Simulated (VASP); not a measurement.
# Zn2SeS (P-4m2) in VASP: single point with HSE06

Aim: the single point of Zn2SeS with HSE06.

Program: VASP 6.6.1. These are calculated values, not measurements. Logs are shortened: lines on timing, memory, paths and dates and some standing lists are left out, and cuts for length are marked.

## (1) The cell of the first run

It takes space group P-4m2 (No. 115, tetragonal). The conventional cell has a = 3.909 Å, b = 3.909 Å, c = 5.523 Å, α = 90.00°, β = 90.00°, γ = 90.00°. Within 3.1 Å of S (site symmetry -4m2) lie 4 Zn at 2.35 Å. Zn (site symmetry 2mm) has 2 S at 2.35 Å and 2 Se at 2.43 Å within 3.1 Å. Se (site symmetry -4m2) has 4 Zn at 2.43 Å within 3.2 Å.

## (2) Single point, HSE06

Input file POSCAR:

```
Zn2SeS
1.0
    3.9090676333      0.0000000000      0.0000000000
    0.0000000000      3.9090676333      0.0000000000
    0.0000000000      0.0000000000      5.5226618235
S Zn Se
1 2 1
Direct
    0.0000000000      0.0000000000      0.0000000000
    0.0000000000      0.5000000000      0.7629141162
    0.5000000000      0.0000000000      0.2370858838
    0.5000000000      0.5000000000      0.5000000000
```

Input file INCAR.step1:

```
SYSTEM = Zn2SeS
  PREC = Accurate
  ENCUT = 520
  EDIFF = 1E-5
  ISMEAR = 0
  SIGMA = 0.01
  LREAL = .FALSE.
  LASPH = .TRUE.
  NELM = 100
  ALGO = Normal
  ISIF = 2
  LWAVE = .TRUE.
  LCHARG = .FALSE.
  NBANDS = 26
  GGA = PE
```

Input file INCAR.step2:

```
SYSTEM = Zn2SeS
  PREC = Accurate
  ENCUT = 520
  EDIFF = 1E-7
  ISMEAR = 0
  SIGMA = 0.01
  LREAL = .FALSE.
  LASPH = .TRUE.
  NELM = 100
  ALGO = Normal
  ISIF = 2
  LWAVE = .FALSE.
  LCHARG = .FALSE.
  GGA = PE
  LHFCALC = .TRUE.
  HFSCREEN = 0.2079
  PRECFOCK = Normal
  NBANDS = 26
  ISTART = 1
```

Input file KPOINTS:

```
Automatic mesh
0
G
  4 4 4
  0 0 0
```

Potentials or basis: VASP PAW PBE potentials, release 64 (S, Zn, Se).

The run is started by

```bash
cat potpaw_PBE.64/S/POTCAR potpaw_PBE.64/Zn/POTCAR potpaw_PBE.64/Se/POTCAR > POTCAR
cp INCAR.step1 INCAR
mpirun -np 1 vasp_std > vasp.out
cp INCAR.step2 INCAR
mpirun -np 1 vasp_std > vasp.out
```

OUTCAR:

```text
SYSTEM = Zn2SeS
   PREC = Accurate
   ENCUT = 520
   EDIFF = 1E-7
   ISMEAR = 0
   LREAL = .FALSE.
   LASPH = .TRUE.
   NELM = 100
   ISIF = 2
   GGA = PE
   LHFCALC = .TRUE.
   HFSCREEN = 0.2079
   PRECFOCK = Normal
   ISTART = 1

 ion  position               nearest neighbor table
   1  0.000  0.000  0.000-   2 2.35   3 2.35   2 2.35   3 2.35
   2  0.000  0.500  0.763-   1 2.35   1 2.35   4 2.43   4 2.43
   3  0.500  0.000  0.237-   1 2.35   1 2.35   4 2.43   4 2.43
   4  0.500  0.500  0.500-   2 2.43   3 2.43   3 2.43   2 2.43

  LATTYP: Found a simple tetragonal cell.
 ALAT       =     3.9090676333
 C/A-ratio  =     1.4127823669

  Lattice vectors:

 A1 = (   3.9090676333,   0.0000000000,   0.0000000000)
 A2 = (   0.0000000000,   3.9090676333,   0.0000000000)
 A3 = (   0.0000000000,   0.0000000000,   5.5226618235)

Analysis of symmetry for initial positions (statically):
=====================================================================
 Subroutine PRICEL returns:
 Original cell was already a primitive cell.

 Routine SETGRP: Setting up the symmetry group for a
 simple tetragonal supercell.

 Subroutine GETGRP returns: Found  8 space group operations
 (whereof  8 operations were pure point group operations)
 out of a pool of 16 trial point group operations.

The static configuration has the point symmetry D_2d.

Analysis of symmetry for dynamics (positions and initial velocities):
=====================================================================
 Subroutine PRICEL returns:
 Original cell was already a primitive cell.

 Routine SETGRP: Setting up the symmetry group for a
 simple tetragonal supercell.

 Subroutine GETGRP returns: Found  8 space group operations
 (whereof  8 operations were pure point group operations)
 out of a pool of 16 trial point group operations.

The dynamic configuration has the point symmetry D_2d.

 Subroutine INISYM returns: Found  8 space group operations
 (whereof  8 operations are pure point group operations),
 and found     1 'primitive' translations

----------------------------------------------------------------------------------------

                                     Primitive cell

  volume of cell :      84.3907

  direct lattice vectors                    reciprocal lattice vectors
     3.909067633  0.000000000  0.000000000     0.255815477  0.000000000  0.000000000
     0.000000000  3.909067633  0.000000000     0.000000000  0.255815477  0.000000000
     0.000000000  0.000000000  5.522661824     0.000000000  0.000000000  0.181072105

  length of vectors
     3.909067633  3.909067633  5.522661824     0.255815477  0.255815477  0.181072105

  position of ions in fractional coordinates (direct lattice)
     0.000000000  0.000000000  0.000000000
     0.000000000  0.500000000  0.762914116
     0.500000000  0.000000000  0.237085884
     0.500000000  0.500000000  0.500000000

  ion indices of the primitive-cell ions
   primitive index   ion index
                 1           1
                 2           2
                 3           3
                 4           4

----------------------------------------------------------------------------------------

 KPOINTS: Automatic mesh

Automatic generation of k-mesh.
 Grid dimensions read from file:
 generate k-points for:    4    4    4

 Generating k-lattice:

  Cartesian coordinates                     Fractional coordinates (reciprocal lattice)
     0.063953869  0.000000000  0.000000000     0.250000000  0.000000000  0.000000000
     0.000000000  0.063953869  0.000000000     0.000000000  0.250000000  0.000000000
     0.000000000  0.000000000  0.045268026     0.000000000  0.000000000  0.250000000

  Length of vectors
     0.063953869  0.063953869  0.045268026

  Shift w.r.t. Gamma in fractional coordinates (k-lattice)
     0.000000000  0.000000000  0.000000000

 Subroutine IBZKPT returns following result:
 ===========================================

 Found     18 irreducible k-points:

 Following reciprocal coordinates:
            Coordinates               Weight
  0.000000  0.000000  0.000000      1.000000
  0.250000  0.000000  0.000000      4.000000
  0.500000  0.000000  0.000000      2.000000
  0.250000  0.250000  0.000000      4.000000
  0.500000  0.250000  0.000000      4.000000
  0.500000  0.500000  0.000000      1.000000
[... 10 lines left out ...]
  0.500000  0.250000  0.500000      4.000000
  0.500000  0.500000  0.500000      1.000000
   k-points           NKPTS =     18   k-points in BZ     NKDIM =     64   number of bands    NBANDS=     26
   number of dos      NEDOS =    301   number of ions     NIONS =      4
   total plane-waves  NPLWV =  37800
   dimension x,y,z NGX =    30 NGY =   30 NGZ =   42
   dimension x,y,z NGXF=    60 NGYF=   60 NGZF=   84
   ions per type =               1   2   1
   NGX,Y,Z   is equivalent  to a cutoff of  12.76, 12.76, 12.64 a.u.
   NGXF,Y,Z  is equivalent  to a cutoff of  25.52, 25.52, 25.29 a.u.
 SYSTEM =  Zn2SeS
   PREC   = accura    normal or accurate (medium, high low for compatibility)
   ISTART =      1    job   : 0-new  1-cont  2-samecut
   ICHARG =      0    charge: 1-file 2-atom 10-const
   ISPIN  =      1    spin polarized calculation?
   LNONCOLLINEAR =      F non collinear calculations
   LSORBIT =      F    spin-orbit coupling
   LASPH  =      T    aspherical Exc in radial PAW
   ENCUT  =  520.0 eV  38.22 Ry    6.18 a.u.   7.27  7.27 10.27*2*pi/ulx,y,z
   NELM   =    100;   NELMIN=  2; NELMDL=  0     # of ELM steps
   EDIFF  = 0.1E-06   stopping-criterion for ELM
   LREAL  =      F    real-space projection
   EDIFFG = 0.1E-05   stopping-criterion for IOM
   NSW    =      0    number of steps for IOM
   IBRION =     -1    ionic relax: 0-MD 1-quasi-New 2-CG
   NFREE  =      0    steps in history (QN), initial steepest desc. (CG)
   ISIF   =      2    stress and relaxation
   ISYM   =      3    0-nonsym 1-usesym 2-fastsym
   POTIM  = 0.5000    time-step for ionic-motion
   TEBEG  =    0.0;   TEEND  =   0.0 temperature during run
   PSTRESS=    0.0 pullay stress
   NELECT =      36.0000    total number of electrons
   NUPDOWN=      -1.0000    fix difference up-down
   EMIN   =  10.00;   EMAX   =-10.00  energy-range for DOS
   EFERMI =   0.00;   METHOD = LEGACY
   ISMEAR =     0;   SIGMA  =   0.01  broadening in eV -4-tet -1-fermi 0-gaus
   EFERMI_NEDOS =   21; number of points for ismear=-14 and -15
   IALGO  =     38    algorithm
   IMIX   =      1    mixing-type and parameters
     AMIX     =   0.40;   BMIX     =  1.00
     AMIX_MAG =   1.60;   BMIX_MAG =  1.00
  volume/ion in A,a.u.               =      21.10       142.37
  Fermi-wavevector in a.u.,A,eV,Ry     =   1.232378  2.328857 20.663935  1.518756
  Thomas-Fermi vector in A             =   2.367151
   LORBIT       =      0    0 simple, 1 ext, 2 COOP (PROOUT), +10 PAW based schemes
   GGA     = PE    functional components
   LHFCALC =     T    Hartree Fock is set to
   PRECFOCK=normal    Normal, Fast or Accurate (Low or Medium for compatibility)
   ENCUT4O =  -1.0   cutoff for four orbital integrals eV
   NKREDX  =     1    reduce k-point grid by
   NKREDY  =     1    reduce k-point grid by
   NKREDZ  =     1    reduce k-point grid by
   AEXX    =    0.2500 exact exchange contribution
   HFSCREEN=    0.2079 screening length (either q_TF or 0.3 A-1)
   HFSCREENC=   0.2079 screening length for correlation (either q_TF or 0.3 A-1)
   ENCUTFOCK=  -1.0 apply spherical cutoff to Coloumb kernel
   IVDW    =     0    specifies the selected vdW correction
   LEPSILON=     F    determine dielectric tensor
   LRPA    =     F    only Hartree local field effects (RPA)
 non-spin polarized calculation
 Gauss-broadening in eV      SIGMA  =   0.01
  energy-cutoff  :      520.00
  volume of cell :       84.39
 maximum number of plane-waves:      2316
 NGX is ok and might be reduce to    30
  NGX = 24; NGY = 24; NGZ = 32

 number of electron      35.9999971 magnetization

 Free energy of the ion-electron system (eV)
  ---------------------------------------------------
  ext. energy  EPLUGINS =         0.00000000
  ---------------------------------------------------
  free energy    TOTEN  =       -15.72894729 eV

  energy without entropy =      -15.72894729  energy(sigma->0) =      -15.72894729

 E-fermi :   1.3746     XC(G=0):  -7.8707

 val. band max:        1.2695004311   @ k =   0.0000   0.0000   0.0000
 cond. band min:       4.0316657440   @ k =   0.0000   0.0000   0.0000
 fundamental gap:      2.7621653129
 Fermi energy:         1.3746347074

 k-point     1 :       0.0000    0.0000    0.0000
  band No.  band energies     occupation
      1     -13.1761      2.00000
      2     -11.9208      2.00000
      3      -6.8355      2.00000
      4      -6.8355      2.00000
      5      -6.8343      2.00000
      6      -6.7117      2.00000
[... 18 lines left out ...]
     25      13.4796      0.00000
     26      13.6227      0.00000

 k-point     2 :       0.2500    0.0000    0.0000
  band No.  band energies     occupation
      1     -12.8772      2.00000
      2     -11.9413      2.00000
      3      -6.8005      2.00000
      4      -6.7835      2.00000
      5      -6.7737      2.00000
      6      -6.7000      2.00000
[... 18 lines left out ...]
     25      11.7681      0.00000
     26      11.9524      0.00000

 k-point     3 :       0.5000    0.0000    0.0000
  band No.  band energies     occupation
      1     -12.3638      2.00000
      2     -12.1594      2.00000
      3      -6.7408      2.00000
      4      -6.7192      2.00000
      5      -6.7146      2.00000
      6      -6.6760      2.00000
[... 18 lines left out ...]
     25      10.0194      0.00000
     26      10.2193      0.00000

 k-point     4 :       0.2500    0.2500    0.0000
  band No.  band energies     occupation
      1     -12.6133      2.00000
      2     -11.9067      2.00000
      3      -6.7878      2.00000
      4      -6.7223      2.00000
      5      -6.7106      2.00000
      6      -6.6744      2.00000
[... 18 lines left out ...]
     25      10.8701      0.00000
     26      11.0328      0.00000

 k-point     5 :       0.5000    0.2500    0.0000
  band No.  band energies     occupation
      1     -12.2116      2.00000
      2     -11.9886      2.00000
      3      -6.7273      2.00000
      4      -6.6916      2.00000
      5      -6.6429      2.00000
      6      -6.6371      2.00000
[... 18 lines left out ...]
     25      12.6062      0.00000
     26      12.6974      0.00000

 k-point     6 :       0.5000    0.5000    0.0000
  band No.  band energies     occupation
      1     -12.0480      2.00000
      2     -11.8031      2.00000
      3      -6.7197      2.00000
      4      -6.7197      2.00000
      5      -6.5825      2.00000
      6      -6.5652      2.00000
[... 253 lines left out ...]
 k-point    15 :       0.5000    0.0000    0.5000
  band No.  band energies     occupation
      1     -12.3426      2.00000
      2     -12.1317      2.00000
      3      -6.7661      2.00000
      4      -6.7402      2.00000
      5      -6.7312      2.00000
      6      -6.7139      2.00000
[... 18 lines left out ...]
     25      10.8373      0.00000
     26      11.5725      0.00000

 k-point    16 :       0.2500    0.2500    0.5000
  band No.  band energies     occupation
      1     -12.3654      2.00000
      2     -12.1573      2.00000
      3      -6.7369      2.00000
      4      -6.7264      2.00000
      5      -6.7063      2.00000
      6      -6.6886      2.00000
[... 18 lines left out ...]
     25      10.1184      0.00000
     26      10.2090      0.00000

 k-point    17 :       0.5000    0.2500    0.5000
  band No.  band energies     occupation
      1     -12.1980      2.00000
      2     -11.9709      2.00000
      3      -6.7324      2.00000
      4      -6.7007      2.00000
      5      -6.6918      2.00000
      6      -6.6611      2.00000
[... 18 lines left out ...]
     25      11.3841      0.00000
     26      11.3881      0.00000

 k-point    18 :       0.5000    0.5000    0.5000
  band No.  band energies     occupation
      1     -12.0435      2.00000
      2     -11.7976      2.00000
      3      -6.6845      2.00000
      4      -6.6845      2.00000
      5      -6.6511      2.00000
      6      -6.5965      2.00000
[... 18 lines left out ...]
     25      10.3435      0.00000
     26      10.3435      0.00000

------------------------ aborting loop because EDIFF is reached ----------------------------------------

  FORCE on cell =-STRESS in cart. coord.  units (eV):
  Direction    XX          YY          ZZ          XY          YZ          ZX
  --------------------------------------------------------------------------------------
  -------------------------------------------------------------------------------------
  Total        0.8521164      0.8521164      0.6998426      0.0000000      0.0000000      0.0000000
  in kB       16.1776228     16.1776228     13.2866704      0.0000000      0.0000000      0.0000000
  external PRESSURE =      15.2139720 kB  Pullay stress =       0.0000000 kB

 VOLUME and BASIS-vectors are now :
 -----------------------------------------------------------------------------
  energy-cutoff  :      520.00
  volume of cell :       84.39
      direct lattice vectors                 reciprocal lattice vectors
     3.909067633  0.000000000  0.000000000     0.255815477  0.000000000  0.000000000
     0.000000000  3.909067633  0.000000000     0.000000000  0.255815477  0.000000000
     0.000000000  0.000000000  5.522661824     0.000000000  0.000000000  0.181072105

 POSITION                                       TOTAL-FORCE (eV/Angst)
 -----------------------------------------------------------------------------------
      0.00000      0.00000      0.00000         0.000000     -0.000000      0.000000
      0.00000      1.95453      4.21332        -0.000000     -0.000000     -0.012715
      1.95453      0.00000      1.30935         0.000000      0.000000      0.012715
      1.95453      1.95453      2.76133         0.000000     -0.000000      0.000000
 -----------------------------------------------------------------------------------
    total drift:                               -0.000000     -0.000000      0.000014

  FREE ENERGIE OF THE ION-ELECTRON SYSTEM (eV)
  ---------------------------------------------------
  free  energy   TOTEN  =       -15.7289472851 eV

  energy  without entropy=      -15.7289472851  energy(sigma->0) =      -15.72894729
```

Run time: 38 min. Hardware: 1 thread of Intel Xeon 6975P-C (Granite Rapids), shared host; peak memory 0.35 GiB.

Results:

```
Free energy            : -15.7289 eV
Pressure               : 1.5 GPa
Largest force          : 0.013 eV/Å
Band gap on the k mesh : 2.76 eV, direct
```

Forces in eV/Å, atoms in the order of the input:
```
S    0.000  0.000  0.000
Zn   0.000  0.000 -0.013
Zn   0.000  0.000  0.013
Se   0.000  0.000  0.000
```

Caveat: the PAW data sets were made with another functional, which shifts forces and pressure a little.
